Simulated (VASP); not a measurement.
OSZICAR of a VASP run on BaIn4 (space group I4/mmm):

File OSZICAR:
```
       N       E                     dE             d eps       ncg     rms          rms(c)
DAV:   1     0.543052097725E+03    0.54305E+03   -0.21763E+04  1332   0.142E+03
DAV:   2     0.441992378566E+02   -0.49885E+03   -0.48728E+03  1347   0.408E+02
DAV:   3    -0.138943686945E+02   -0.58094E+02   -0.57017E+02  1634   0.170E+02
DAV:   4    -0.160523574644E+02   -0.21580E+01   -0.21491E+01  1856   0.350E+01
DAV:   5    -0.161457755326E+02   -0.93418E-01   -0.93389E-01  2096   0.481E+00    0.598E+00
DAV:   6    -0.159766022710E+02    0.16917E+00   -0.36382E-01  1680   0.939E+00    0.282E+00
DAV:   7    -0.159436643110E+02    0.32938E-01   -0.15283E-01  1776   0.410E+00    0.746E-01
DAV:   8    -0.159407189995E+02    0.29453E-02   -0.17172E-02  2048   0.175E+00    0.137E-01
DAV:   9    -0.159409203759E+02   -0.20138E-03   -0.22109E-03  1648   0.754E-01    0.746E-02
DAV:  10    -0.159409350343E+02   -0.14658E-04   -0.38898E-04  1968   0.201E-01    0.371E-02
DAV:  11    -0.159409445112E+02   -0.94769E-05   -0.82408E-05  1824   0.139E-01    0.181E-02
DAV:  12    -0.159409443843E+02    0.12691E-06   -0.87143E-06  1728   0.549E-02
   1 F= -.15940944E+02 E0= -.15912609E+02  d E =-.159409E+02
       N       E                     dE             d eps       ncg     rms          rms(c)
DAV:   1    -0.250046662264E+02   -0.90637E+01   -0.20444E+02  1620   0.160E+02    0.212E+01
DAV:   2    -0.170414761830E+02    0.79632E+01   -0.23684E+01  1752   0.712E+01    0.564E+00
DAV:   3    -0.162264989371E+02    0.81498E+00   -0.25685E+00  1944   0.195E+01    0.427E+00
DAV:   4    -0.161650701848E+02    0.61429E-01   -0.30531E-01  1987   0.358E+00    0.103E+00
DAV:   5    -0.161659310592E+02   -0.86087E-03   -0.36460E-02  1691   0.244E+00    0.664E-01
DAV:   6    -0.161671324627E+02   -0.12014E-02   -0.73027E-03  2054   0.934E-01    0.180E-01
DAV:   7    -0.161671984899E+02   -0.66027E-04   -0.80302E-04  1776   0.324E-01    0.423E-02
DAV:   8    -0.161671832479E+02    0.15242E-04   -0.10560E-04  2070   0.864E-02    0.229E-02
DAV:   9    -0.161671845050E+02   -0.12572E-05   -0.13285E-05  1795   0.290E-02    0.344E-03
DAV:  10    -0.161671843061E+02    0.19890E-06   -0.62379E-07   960   0.911E-03
   2 F= -.16167184E+02 E0= -.16142198E+02  d E =-.226240E+00
       N       E                     dE             d eps       ncg     rms          rms(c)
DAV:   1    -0.161807411635E+02   -0.13557E-01   -0.34476E-01  1672   0.747E+00    0.728E-01
DAV:   2    -0.161692742314E+02    0.11467E-01   -0.27918E-02  1736   0.243E+00    0.240E-01
DAV:   3    -0.161675979673E+02    0.16763E-02   -0.59131E-03  1931   0.935E-01    0.142E-01
DAV:   4    -0.161675638267E+02    0.34141E-04   -0.27243E-04  1984   0.145E-01    0.705E-02
DAV:   5    -0.161675555203E+02    0.83064E-05   -0.54285E-05  2083   0.866E-02    0.287E-02
DAV:   6    -0.161675606055E+02   -0.50852E-05   -0.85500E-06  1704   0.393E-02    0.742E-03
DAV:   7    -0.161675624110E+02   -0.18055E-05   -0.17845E-06  1025   0.123E-02    0.131E-03
DAV:   8    -0.161675622516E+02    0.15940E-06   -0.21209E-07   846   0.477E-03
   3 F= -.16167562E+02 E0= -.16142648E+02  d E =-.226618E+00
       N       E                     dE             d eps       ncg     rms          rms(c)
DAV:   1    -0.161702848164E+02   -0.27224E-02   -0.44388E-01  1565   0.342E+00    0.346E-01
DAV:   2    -0.161702008678E+02    0.83949E-04   -0.19637E-02  2014   0.147E+00    0.191E-01
DAV:   3    -0.161695124883E+02    0.68838E-03   -0.10129E-03  1956   0.375E-01    0.921E-02
DAV:   4    -0.161693361651E+02    0.17632E-03   -0.33802E-04  1962   0.193E-01    0.348E-02
DAV:   5    -0.161693433712E+02   -0.72061E-05   -0.97162E-05  1633   0.115E-01    0.163E-02
DAV:   6    -0.161693446148E+02   -0.12437E-05   -0.10694E-05  1615   0.382E-02    0.609E-03
DAV:   7    -0.161693446403E+02   -0.25491E-07   -0.46063E-07   866   0.172E-02
   4 F= -.16169345E+02 E0= -.16144904E+02  d E =-.178239E-02
       N       E                     dE             d eps       ncg     rms          rms(c)
DAV:   1    -0.161769219408E+02   -0.75773E-02   -0.29119E+00  1552   0.872E+00    0.893E-01
DAV:   2    -0.161767279302E+02    0.19401E-03   -0.13279E-01  2017   0.379E+00    0.493E-01
DAV:   3    -0.161723093568E+02    0.44186E-02   -0.67258E-03  1950   0.100E+00    0.244E-01
DAV:   4    -0.161710384321E+02    0.12709E-02   -0.22257E-03  1946   0.522E-01    0.851E-02
DAV:   5    -0.161710901123E+02   -0.51680E-04   -0.70836E-04  1580   0.275E-01    0.493E-02
DAV:   6    -0.161710958843E+02   -0.57719E-05   -0.51928E-05  2128   0.589E-02    0.215E-02
DAV:   7    -0.161710960641E+02   -0.17978E-06   -0.45316E-06  1337   0.218E-02
   5 F= -.16171096E+02 E0= -.16147835E+02  d E =-.353381E-02
       N       E                     dE             d eps       ncg     rms          rms(c)
DAV:   1    -0.161711556533E+02   -0.59769E-04   -0.18367E-02  1573   0.701E-01    0.709E-02
DAV:   2    -0.161711497786E+02    0.58747E-05   -0.79165E-04  1998   0.293E-01    0.401E-02
DAV:   3    -0.161711199313E+02    0.29847E-04   -0.40944E-05  1958   0.719E-02    0.184E-02
DAV:   4    -0.161711125938E+02    0.73375E-05   -0.13929E-05  1938   0.379E-02    0.701E-03
DAV:   5    -0.161711125101E+02    0.83633E-07   -0.36457E-06  1343   0.239E-02
   6 F= -.16171113E+02 E0= -.16147766E+02  d E =-.355026E-02
       N       E                     dE             d eps       ncg     rms          rms(c)
DAV:   1    -0.161729906529E+02   -0.18781E-02   -0.97127E-02  1514   0.191E+00    0.256E-01
DAV:   2    -0.161720110440E+02    0.97961E-03   -0.48981E-03  1945   0.106E+00    0.156E-01
DAV:   3    -0.161713231113E+02    0.68793E-03   -0.88000E-04  1919   0.406E-01    0.503E-02
DAV:   4    -0.161712951564E+02    0.27955E-04   -0.27139E-04  1938   0.154E-01    0.334E-02
DAV:   5    -0.161712953402E+02   -0.18385E-06   -0.21011E-05  1791   0.661E-02    0.110E-02
DAV:   6    -0.161712954959E+02   -0.15566E-06   -0.34123E-06  1236   0.205E-02
   7 F= -.16171295E+02 E0= -.16148195E+02  d E =-.182986E-03
```

**Question.** Which electronic solver shows in the log?

**Answer.** It is blocked Davidson (ALGO = Normal, or the opening steps of other solvers). The INCAR had ALGO = Normal.

**Question.** Can the final energy be trusted as converged?

**Answer.** Self-consistency was reached. It stopped with EDIFF = 1E-6, NELM = 100, NSW = 50 and EDIFFG = -0.01 after 7 ionic steps (PBEsol GGA, plane waves, VASP's PBE PAW potentials (set 64)). At this cut-off the stress carries a Pulay error, which pulls relaxed volumes low. Energy and stress use the plane-wave basis of the starting cell.

The structure comes from a computed database's BaIn4 entry (I4/mmm); how it stands against other phases isn't given here. This run relaxes it. Symmetry was kept, so distortions that lower it aren't found. The k-mesh is coarse (spacing up to 0.36 per Å, 2π included), so the numbers may not be converged in it. The run is one of a series of settings (EDIFFG = -0.01, IBRION = 2, ISIF = 3, NSW = 50 against the base run), some of them coarse on purpose.
